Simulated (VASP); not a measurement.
Calculation: PBEsol GGA, VASP's PBE PAW potentials (set 64) (plane waves; VASP).

The input files of a VASP run:

### KPOINTS
```
k-points along high-symmetry lines
15
Line-mode
Reciprocal
  0.000000   0.000000   0.000000 ! GAMMA
  0.500000   0.000000   0.500000 ! X

  0.500000   0.000000   0.500000 ! X
  0.625000   0.250000   0.625000 ! U

  0.375000   0.375000   0.750000 ! K
  0.000000   0.000000   0.000000 ! GAMMA

  0.000000   0.000000   0.000000 ! GAMMA
  0.500000   0.500000   0.500000 ! L

  0.500000   0.500000   0.500000 ! L
  0.500000   0.250000   0.750000 ! W

  0.500000   0.250000   0.750000 ! W
  0.500000   0.000000   0.500000 ! X
```

File POSCAR:
```
HfO2
2.5100840
  0.0000000000   1.0000000911   1.0000000911
  1.0000000911   0.0000000000   1.0000000911
  1.0000000911   1.0000000911   0.0000000000
Hf O
1 2
Direct
  0.0000000000   0.0000000000   0.0000000000
  0.2500000000   0.2500000000   0.2500000000
  0.7500000000   0.7500000000   0.7500000000
```

**INCAR**
```
# general
SYSTEM  = HfO2
PREC    = Accurate
ENCUT   = 520
LREAL   = .FALSE.
LASPH   = .TRUE.
ICHARG  = 11

# electronic loop
EDIFF   = 1E-7
NELM    = 100
ALGO    = Normal
LMAXMIX = 6

# smearing
ISMEAR  = 0
SIGMA   = 0.05

# functional
GGA     = PS

# output
LWAVE   = .FALSE.
LCHARG  = .FALSE.
LORBIT  = 11
```

POTCAR, in this order: Hf_pv O (PBE.64 set). Program: vasp_std. Read from the step before: CHGCAR.

Output

**OSZICAR**
```
       N       E                     dE             d eps       ncg     rms          rms(c)
DAV:   1     0.920179508548E+02    0.92018E+02   -0.12995E+04  2700   0.145E+03
DAV:   2    -0.275482783424E+02   -0.11957E+03   -0.11712E+03  3659   0.312E+02
DAV:   3    -0.310908357543E+02   -0.35426E+01   -0.35388E+01  3309   0.499E+01
DAV:   4    -0.311189788895E+02   -0.28143E-01   -0.28138E-01  3428   0.474E+00
DAV:   5    -0.311192592080E+02   -0.28032E-03   -0.28030E-03  3344   0.425E-01
DAV:   6    -0.311192651290E+02   -0.59210E-05   -0.59209E-05  3367   0.567E-02
DAV:   7    -0.311192652969E+02   -0.16787E-06   -0.16783E-06  3441   0.797E-03
DAV:   8    -0.311192653023E+02   -0.53562E-08   -0.53581E-08  2823   0.133E-03
   1 F= -.31119265E+02 E0= -.31119265E+02  d E =-.194910E-16
```

**OUTCAR**
```
 val. band max:        4.3884765646   @ k =   0.5000   0.0000   0.5000

 cond. band min:       8.1356559414   @ k =   0.5000   0.0000   0.5000



 k-point     1 :       0.0000    0.0000    0.0000
  band No.  band energies     occupation
      1     -25.1039      2.00000
      2     -25.1039      2.00000
      3     -25.1039      2.00000
      4     -14.4884      2.00000
      5     -11.2363      2.00000
      6      -1.1989      2.00000
      7      -1.1989      2.00000
      8      -1.1989      2.00000
      9       3.7574      2.00000
     10       3.7574      2.00000
     11       3.7574      2.00000
     12       8.2347      0.00000
     13       8.2347      0.00000
     14      10.2707      0.00000
     15      15.1849      0.00000

 k-point     2 :       0.0357    0.0000    0.0357
  band No.  band energies     occupation
      1     -25.1114      2.00000
      2     -25.1057      2.00000
      3     -25.1057      2.00000
      4     -14.4622      2.00000
      5     -11.2587      2.00000
      6      -1.1839      2.00000
      7      -1.1839      2.00000
      8      -1.1414      2.00000
      9       3.6178      2.00000
     10       3.7612      2.00000
     11       3.7612      2.00000
     12       8.2522      0.00000
     13       8.2962      0.00000
     14      10.3490      0.00000
     15      15.1288      0.00000

 k-point     3 :       0.0714    0.0000    0.0714
  band No.  band energies     occupation
      1     -25.1336      2.00000
      2     -25.1111      2.00000
      3     -25.1111      2.00000
      4     -14.3849      2.00000
      5     -11.3238      2.00000
      6      -1.1392      2.00000
      7      -1.1392      2.00000
      8      -0.9715      2.00000
      9       3.2389      2.00000
     10       3.7713      2.00000
     11       3.7713      2.00000
     12       8.3042      0.00000
     13       8.4469      0.00000
     14      10.5726      0.00000
     15      14.9131      0.00000

...
```

The density is held fixed in this step, so its total energy and stress have no physical meaning. Unless said otherwise, spin-orbit coupling is left out, though it shifts the bands of the heavy elements here.

The structure comes from a measured HfO2 entry (Fm-3m) of the Crystallography Open Database, whose conditions weren't checked. It was relaxed first, which changed the volume by -5 % and kept the cubic symmetry. This fluorite form is HfO2's high-temperature phase; at ambient conditions the stable phase is monoclinic, with different bands.
